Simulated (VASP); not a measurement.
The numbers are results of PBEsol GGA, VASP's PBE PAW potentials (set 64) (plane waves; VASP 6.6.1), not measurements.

The input files of a VASP run:

**INCAR**
```
SYSTEM  =  Ru
PREC  =  Accurate; ENCUT  =  400; LREAL  =  .False.
LASPH  =  .True.; ICHARG  =  11
EDIFF  =  1E-7; NELM  =  100; ALGO  =  Normal
LMAXMIX  =  4
ISMEAR  =  0; SIGMA  =  0.05
GGA  =  PS
LWAVE  =  .False.; LCHARG  =  .False.; LORBIT  =  11
```

**KPOINTS**
```
k-points along high-symmetry lines
10
Line-mode
Reciprocal
  0.000000   0.000000   0.000000 ! GAMMA
 -0.000000   0.500000   0.000000 ! M

 -0.000000   0.500000   0.000000 ! M
 -0.333333   0.666667   0.000000 ! K

 -0.333333   0.666667   0.000000 ! K
  0.000000   0.000000   0.000000 ! GAMMA

  0.000000   0.000000   0.000000 ! GAMMA
  0.000000   0.000000   0.500000 ! A

  0.000000   0.000000   0.500000 ! A
 -0.000000   0.500000   0.500000 ! L

 -0.000000   0.500000   0.500000 ! L
 -0.333333   0.666667   0.500000 ! H

 -0.333333   0.666667   0.500000 ! H
  0.000000   0.000000   0.500000 ! A

 -0.000000   0.500000   0.500000 ! L
 -0.000000   0.500000   0.000000 ! M

 -0.333333   0.666667   0.500000 ! H
 -0.333333   0.666667   0.000000 ! K
```

File POSCAR:
```
Ru
1
    1.3448589439    -2.3293641721     0.0000000000
    1.3448589439     2.3293641721     0.0000000000
    0.0000000000     0.0000000000     4.2421322823
Ru
2
Direct
  0.3333330000   0.6666670000   0.2500000000
  0.6666670000   0.3333330000   0.7500000000
```

POTCAR, in this order: Ru_pv (PBE.64 set). Program: vasp_std. Read from the step before: CHGCAR.

What VASP printed:

OSZICAR:
```
       N       E                     dE             d eps       ncg     rms          rms(c)
DAV:   1     0.244401270863E+03    0.24440E+03   -0.16027E+04  3264   0.145E+03
DAV:   2    -0.150125262812E+02   -0.25941E+03   -0.25421E+03  3462   0.448E+02
DAV:   3    -0.204687930699E+02   -0.54563E+01   -0.52734E+01  3422   0.691E+01
DAV:   4    -0.205363510777E+02   -0.67558E-01   -0.67303E-01  4398   0.661E+00
DAV:   5    -0.205372121801E+02   -0.86110E-03   -0.86103E-03  3610   0.619E-01
DAV:   6    -0.205372454469E+02   -0.33267E-04   -0.33265E-04  4744   0.770E-02
DAV:   7    -0.205372456463E+02   -0.19939E-06   -0.20050E-06  3080   0.533E-03
DAV:   8    -0.205372456480E+02   -0.17158E-08   -0.17941E-08  2156   0.503E-04
   1 F= -.20537246E+02 E0= -.20535910E+02  d E =-.267191E-02
```

OUTCAR:
```
 val. band max:       13.5044668771   @ k =  -0.3333   0.6667   0.2222

 cond. band min:      13.5358142340   @ k =   0.0000   0.5000   0.5000



 k-point     1 :       0.0000    0.0000    0.0000
  band No.  band energies     occupation
      1     -30.5998      2.00000
      2     -29.5968      2.00000
      3     -29.5968      2.00000
      4     -29.4110      2.00000
      5     -29.4110      2.00000
      6     -29.3572      2.00000
      7       4.8955      2.00000
      8       6.6780      2.00000
      9      10.3937      2.00000
     10      10.3937      2.00000
     11      10.6159      2.00000
     12      11.1114      2.00000
     13      11.1114      2.00000
     14      11.6315      2.00000
     15      11.6315      2.00000
     16      14.3242      0.00000
     17      14.3242      0.00000
     18      14.3970      0.00000

 k-point     2 :       0.0000    0.0556    0.0000
  band No.  band energies     occupation
      1     -30.5886      2.00000
      2     -29.6209      2.00000
      3     -29.6050      2.00000
      4     -29.4364      2.00000
      5     -29.4142      2.00000
      6     -29.3630      2.00000
      7       5.0133      2.00000
      8       6.7687      2.00000
      9      10.1488      2.00000
     10      10.4896      2.00000
     11      10.8311      2.00000
     12      11.0587      2.00000
     13      11.1998      2.00000
     14      11.5160      2.00000
     15      11.5569      2.00000
     16      13.2211      2.00000
     17      14.3720      0.00000
     18      15.6576      0.00000

 k-point     3 :       0.0000    0.1111    0.0000
  band No.  band energies     occupation
      1     -30.5552      2.00000
      2     -29.6905      2.00000
      3     -29.6279      2.00000
      4     -29.5084      2.00000
      5     -29.4238      2.00000
      6     -29.3791      2.00000
      7       5.3534      2.00000
      8       7.0171      2.00000
      9       9.7882      2.00000
     10      10.7726      2.00000
...
```

The density is held fixed in this step, so its total energy and stress have no physical meaning. Ru is a metal: the "val. band max" and "cond. band min" lines give only the highest filled and lowest empty levels among the k-points of the path, not the edges of a gap. The Fermi level and occupations also come from the path alone; take the Fermi level from the self-consistent run on a full mesh.

The compound is Ru in the hcp structure. It was relaxed first.
